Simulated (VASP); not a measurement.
VASP runs on CdI$_{2}$ (space group P-3m1) share one base input (PBE GGA, plane waves, VASP's PBE PAW potentials (set 64)) and change the settings named in each case.

### POSCAR
```
CdI2
1
    4.2219370000     0.0000000000     0.0000000000
   -2.1109680000     3.6563040000     0.0000000000
    0.0000000000     0.0000000000    28.6703850000
Cd I
4 8
Direct
  0.0000000000   0.0000000000   0.0000000000
  0.6666670000   0.3333330000   0.7499500000
  0.3333330000   0.6666670000   0.2500500000
  0.0000000000   0.0000000000   0.5000000000
  0.0000000000   0.0000000000   0.3091700000
  0.0000000000   0.0000000000   0.6908300000
  0.6666670000   0.3333330000   0.4411000000
  0.3333330000   0.6666670000   0.5589000000
  0.3333330000   0.6666670000   0.8091300000
  0.6666670000   0.3333330000   0.1908700000
  0.6666670000   0.3333330000   0.9411000000
  0.3333330000   0.6666670000   0.0589000000
```

**KPOINTS**
```
Automatic mesh
0
Gamma
5 5 1
0 0 0
```

### INCAR
```
# general
SYSTEM =CdI2
PREC   =Accurate
ENCUT  =300   # plane-wave cut-off (eV)
LREAL  =F   # projection in real space or not
LASPH  =T   # aspherical one-centre terms

# electronic loop
EDIFF  =1E-6   # SCF stop (eV)
NELM   =100
ALGO   =Normal   # blocked Davidson
LMAXMIX=4   # l cut-off of mixed one-centre charges

# smearing
ISMEAR =0
SIGMA  =0.01   # width (eV)

# functional
GGA    =PE

# ions
ISIF   =2   # forces and stress, cell fixed

# output
LWAVE  =F
LCHARG =F
```

POTCAR, in this order: Cd I (PBE.64 set). Program: vasp_std.

```tsv
change	E(σ→0) (eV/atom)	pressure (GPa)
base run	-1.8255	2.41
ENCUT = 525	-1.8266	2.42
KPOINTS 7×7×1 Γ-centred mesh	-1.8274	2.38
ISYM = 0	-1.8255	2.42
EDIFF = 1E-01	-1.8256	0.92
GGA removed, GGA_COMPAT = .FALSE., LNONCOLLINEAR = .TRUE., LSORBIT = .TRUE., MAGMOM = 0.0 0.0 0.0 0.0 0.0 0.0 0.0 0.0 0.0 0.0 0.0 0.0 0.0 0.0 0.0 0.0 0.0 0.0 0.0 0.0 0.0 0.0 0.0 0.0 0.0 0.0 0.0 0.0 0.0 0.0 0.0 0.0 0.0 0.0 0.0 0.0, POTCAR Cd I (LDA.64 set), program vasp_ncl	___	___
KPOINTS 3×3×1 Γ-centred mesh	-1.7792	2.97
```

Task: Fill in the missing entries.

Result: 
- GGA removed, GGA_COMPAT = .FALSE., LNONCOLLINEAR = .TRUE., LSORBIT = .TRUE., MAGMOM = 0.0 0.0 0.0 0.0 0.0 0.0 0.0 0.0 0.0 0.0 0.0 0.0 0.0 0.0 0.0 0.0 0.0 0.0 0.0 0.0 0.0 0.0 0.0 0.0 0.0 0.0 0.0 0.0 0.0 0.0 0.0 0.0 0.0 0.0 0.0 0.0, POTCAR Cd I (LDA.64 set), program vasp_ncl, E(σ→0) (eV/atom): -2.4820
- GGA removed, GGA_COMPAT = .FALSE., LNONCOLLINEAR = .TRUE., LSORBIT = .TRUE., MAGMOM = 0.0 0.0 0.0 0.0 0.0 0.0 0.0 0.0 0.0 0.0 0.0 0.0 0.0 0.0 0.0 0.0 0.0 0.0 0.0 0.0 0.0 0.0 0.0 0.0 0.0 0.0 0.0 0.0 0.0 0.0 0.0 0.0 0.0 0.0 0.0 0.0, POTCAR Cd I (LDA.64 set), program vasp_ncl, pressure (GPa): -0.97

Energies of different potentials or functionals have different zeros. The Pulay error in the stress is small here: raising the cut-off from 300 to 525 eV moves the PBE pressure only from 2.41 to 2.42 GPa.

The structure comes from a computed database's CdI2 entry; how it stands against other phases isn't given here. The cell was not relaxed at this level, and it may have been scaled.
